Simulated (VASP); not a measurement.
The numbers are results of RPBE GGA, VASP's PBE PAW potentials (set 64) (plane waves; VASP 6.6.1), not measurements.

Input for VASP

File KPOINTS:
```
Automatic mesh
0
Gamma
6 6 6
0 0 0
```

File POSCAR:
```
MnS
1
    5.2200000000     2.6100000000     2.6100000000
    2.6100000000     5.2200000000     2.6100000000
    2.6100000000     2.6100000000     5.2200000000
Mn S
2 2
Direct
  0.0000000000   0.0000000000   0.0000000000
  0.5000000000   0.5000000000   0.5000000000
  0.2500000000   0.2500000000   0.2500000000
  0.7500000000   0.7500000000   0.7500000000
```

### INCAR
```
SYSTEM = MnS
PREC = Accurate; ENCUT = 520; LREAL = F
LASPH = T
EDIFF = 1E-6; NELM = 100; ALGO = Normal
LMAXMIX = 4
ISMEAR = 0; SIGMA = 0.05
GGA = RP
MAGMOM = 5.0 -5.0 2*0.0
ISPIN = 2
IBRION = 2; NSW = 60; ISIF = 3
EDIFFG = -0.02
LWAVE = F; LCHARG = F; LORBIT = 10
```

POTCAR, in this order: Mn_pv S (PBE.64 set). Program: vasp_std.

Output

File OSZICAR:
```
       N       E                     dE             d eps       ncg     rms          rms(c)
DAV:   1     0.380106434480E+03    0.38011E+03   -0.21517E+04  3104   0.178E+03
DAV:   2     0.760506713956E+01   -0.37250E+03   -0.36802E+03  2951   0.482E+02
DAV:   3    -0.281368163442E+02   -0.35742E+02   -0.35030E+02  4300   0.133E+02
DAV:   4    -0.292601987814E+02   -0.11234E+01   -0.11227E+01  3434   0.230E+01
DAV:   5    -0.292837719901E+02   -0.23573E-01   -0.23569E-01  3760   0.392E+00    0.162E+01
DAV:   6    -0.269006641747E+02    0.23831E+01   -0.20195E+01  3976   0.419E+01    0.138E+01
DAV:   7    -0.271675422432E+02   -0.26688E+00   -0.18847E+00  3233   0.127E+01    0.845E+00
DAV:   8    -0.271900217169E+02   -0.22479E-01   -0.35167E-01  3948   0.638E+00    0.370E+00
DAV:   9    -0.271871761427E+02    0.28456E-02   -0.65361E-02  3848   0.286E+00    0.633E-01
DAV:  10    -0.271943330031E+02   -0.71569E-02   -0.57890E-03  3564   0.713E-01    0.257E-01
DAV:  11    -0.271947363018E+02   -0.40330E-03   -0.48288E-04  3687   0.186E-01    0.171E-01
DAV:  12    -0.271949796801E+02   -0.24338E-03   -0.28217E-04  3315   0.115E-01    0.789E-02
DAV:  13    -0.271950206651E+02   -0.40985E-04   -0.58416E-05  3532   0.648E-02    0.214E-02
DAV:  14    -0.271950199086E+02    0.75648E-06   -0.21719E-05  3577   0.263E-02    0.972E-03
DAV:  15    -0.271950214258E+02   -0.15172E-05   -0.32874E-06  2749   0.193E-02    0.523E-03
DAV:  16    -0.271950214186E+02    0.71204E-08   -0.16103E-07  1934   0.474E-03
   1 F= -.27195021E+02 E0= -.27195021E+02  d E =-.271950E+02  mag=     0.0000
       N       E                     dE             d eps       ncg     rms          rms(c)
DAV:   1    -0.272309667715E+02   -0.35945E-01   -0.75161E-01  3336   0.109E+01    0.188E+00
DAV:   2    -0.271964804338E+02    0.34486E-01   -0.16304E-01  3352   0.564E+00    0.157E+00
DAV:   3    -0.271980290718E+02   -0.15486E-02   -0.10417E-02  3528   0.764E-01    0.358E-01
DAV:   4    -0.271967259970E+02    0.13031E-02   -0.47181E-03  3820   0.593E-01    0.213E-01
DAV:   5    -0.271964879187E+02    0.23808E-03   -0.12364E-03  3532   0.325E-01    0.151E-01
DAV:   6    -0.271964458857E+02    0.42033E-04   -0.20027E-04  3924   0.116E-01    0.481E-02
DAV:   7    -0.271964647266E+02   -0.18841E-04   -0.35783E-05  3673   0.563E-02    0.193E-02
DAV:   8    -0.271964631514E+02    0.15752E-05   -0.81018E-06  3287   0.173E-02    0.756E-03
DAV:   9    -0.271964622559E+02    0.89555E-06   -0.10811E-06  1731   0.772E-03
   2 F= -.27196462E+02 E0= -.27196462E+02  d E =-.144084E-02  mag=     0.0000
```

OUTCAR:
```
------------------------ aborting loop because EDIFF is reached ----------------------------------------
  FORCE on cell =-STRESS in cart. coord.  units (eV):
  Direction    XX          YY          ZZ          XY          YZ          ZX
  --------------------------------------------------------------------------------------
  Total        0.0332555      0.0332555      0.0332555     -0.0631659     -0.0631659     -0.0631659
  in kB        0.7553129      0.7553129      0.7553129     -1.4346521     -1.4346521     -1.4346521
  external PRESSURE =       0.7553129 kB  Pullay stress =       0.0000000 kB
  volume of cell :       70.54
      direct lattice vectors                 reciprocal lattice vectors
     5.199242929  2.592997936  2.592997936     0.287892694 -0.095801089 -0.095801089
     2.592997936  5.199242929  2.592997936    -0.095801089  0.287892694 -0.095801089
     2.592997936  2.592997936  5.199242929    -0.095801089 -0.095801089  0.287892694
 POSITION                                       TOTAL-FORCE (eV/Angst)
 -----------------------------------------------------------------------------------
      5.19924      2.59300      2.59300         0.000000     -0.000000      0.000000
      5.19262      5.19262      5.19262        -0.000000     -0.000000     -0.000000
      2.59631      2.59631      2.59631        -0.000000      0.000000      0.000000
      7.78893      7.78893      7.78893         0.000000      0.000000      0.000000
 -----------------------------------------------------------------------------------
    total drift:                                0.000000      0.000000      0.000000
  FREE ENERGIE OF THE ION-ELECTRON SYSTEM (eV)
  ---------------------------------------------------
  free  energy   TOTEN  =       -27.1964622559 eV

  energy  without entropy=      -27.1964622559  energy(sigma->0) =      -27.19646226

 total charge

# of ion       s       p       d       tot
------------------------------------------
    1        0.205   6.155   4.941  11.300
    2        0.205   6.155   4.941  11.300
    3        1.327   2.426   0.000   3.753
    4        1.327   2.426   0.000   3.753
--------------------------------------------------
tot          3.064  17.162   9.881  30.107

 magnetization (x)

# of ion       s       p       d       tot
------------------------------------------
    1        0.019   0.017   4.192   4.228
    2       -0.019  -0.017  -4.192  -4.228
    3        0.000   0.000   0.000   0.000
    4        0.000   0.000   0.000   0.000
--------------------------------------------------
tot          0.000   0.000   0.000   0.000

 reached required accuracy - stopping structural energy minimisation
```
(Selected blocks of OUTCAR.)

### CONTCAR
```
MnS
   1.00000000000000
     5.1992429294907714    2.5929979357736230    2.5929979357736226
     2.5929979357736226    5.1992429294907714    2.5929979357736230
     2.5929979357736226    2.5929979357736230    5.1992429294907714
  Mn              S
     2     2
Direct
     1.0000000000000000    0.0000000000000000    0.0000000000000000
     0.5000000000000000    0.5000000000000000    0.5000000000000000
     0.2500000000000000    0.2500000000000000    0.2500000000000000
     0.7500000000000000    0.7500000000000000    0.7500000000000000
```

OUTCAR:
```
 val. band max:        6.3090424892   @ k =   0.5000   0.5000   0.5000

 cond. band min:       7.3134961894   @ k =   0.5000   0.0000   0.0000


 Fermi energy:         6.5602231559

 spin component 1

 k-point     1 :       0.0000    0.0000    0.0000
  band No.  band energies     occupation
      1     -43.9187      1.00000
      2     -43.9146      1.00000
      3     -43.9146      1.00000
      4     -39.3368      1.00000
      5     -39.3368      1.00000
      6     -39.3238      1.00000
      7      -7.6489      1.00000
      8      -6.3264      1.00000
      9       0.0829      1.00000
     10       2.3626      1.00000
     11       2.3626      1.00000
     12       3.6673      1.00000
     13       3.6673      1.00000
     14       3.8611      1.00000
     15       5.0052      1.00000
     16       5.0052      1.00000
     17       5.0433      1.00000
     18       5.1537      1.00000
     19       5.1537      1.00000
     20       7.7695      0.00000
     21       7.7695      0.00000
     22       7.8798      0.00000
     23       9.1357      0.00000

 k-point     2 :       0.1667   -0.0000   -0.0000
  band No.  band energies     occupation
      1     -43.9185      1.00000
      2     -43.9160      1.00000
      3     -43.9149      1.00000
      4     -39.3389      1.00000
      5     -39.3374      1.00000
      6     -39.3235      1.00000
      7      -7.4050      1.00000
      8      -6.2668      1.00000
      9       0.4386      1.00000
     10       2.1430      1.00000
     11       2.4129      1.00000
     12       2.9992      1.00000
     13       3.4799      1.00000
     14       3.7475      1.00000
     15       3.9109      1.00000
     16       4.4952      1.00000
     17       4.6898      1.00000
     18       5.3810      1.00000
     19       5.7942      1.00000
     20       7.6840      0.00000
     21       7.9251      0.00000
     22       8.0111      0.00000
     23       8.4851      0.00000
...
```

The compound is MnS in the rock salt, AFM-II order structure. This run relaxes it. Symmetry was kept, so distortions that lower it aren't found. The start is the ideal cubic rock salt geometry (a = 5.22 Å). A shear stress of about -1.4 kB is left at the end, so the small rhombohedral distortion isn't fully relaxed.
